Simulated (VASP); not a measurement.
Here is the system:

```xyz
8
Lattice="-2.6366 2.6366 5.1407 2.6366 -2.6366 5.1407 2.6366 2.6366 -5.1407" Properties=species:S:1:pos:R:3 pbc="T T T"
Zn     0.0000     0.0000     0.0000
Zn     0.0000     2.6366     2.5703
Si     0.0000     0.0000     5.1407
Si     2.6366     0.0000     2.5703
P      1.2477     1.3183     6.4259
P      1.3183    -1.2477     3.8555
P      1.3889     1.3183     1.2852
P      1.3183     3.8843    -1.2852
```

The numbers are results of PBEsol GGA, VASP's PBE PAW potentials (set 64) (plane waves; VASP), not measurements. Run with 500 eV cut-off, 6×6×6 Γ-centred mesh, Gaussian smearing of 0.050 eV, potentials Zn Si P.

Energy and stress use the plane-wave basis of the starting cell.

Problem. The ions, cell shape and volume at an external pressure of 10.0 GPa are relaxed. What does this cell relax into?

Solution. 
```xyz
8
Lattice="-2.5998 2.5998 5.0704 2.5998 -2.5998 5.0704 2.5998 2.5998 -5.0704" Properties=species:S:1:pos:R:3 pbc="T T T"
Zn    -2.5998     2.5998     5.0704
Zn     0.0000     2.5998     2.5352
Si     2.5998     2.5998     0.0000
Si     2.5998     0.0000     2.5352
P      1.2360     1.2999     6.3380
P      1.2999    -1.2360     3.8028
P      1.3638     1.2999     1.2676
P      1.2999     3.8358    -1.2676
```
Space group I-42d (122), at a tolerance of 0.03 Å.

Problem. How do energy and volume change from the first to the last step?

Solution. The energy (σ→0) changes by +33.8 meV/atom and the volume by -4.1 %, in 6 ionic steps.

The compound is ZnSiP2 in the chalcopyrite structure. The starting cell is already compressed, with a pressure of about 4.9 GPa at the first step, and this run relaxes it under an external pressure of 10 GPa. The changes in energy and volume are therefore not those from zero pressure. Symmetry was kept, so distortions that lower it aren't found.
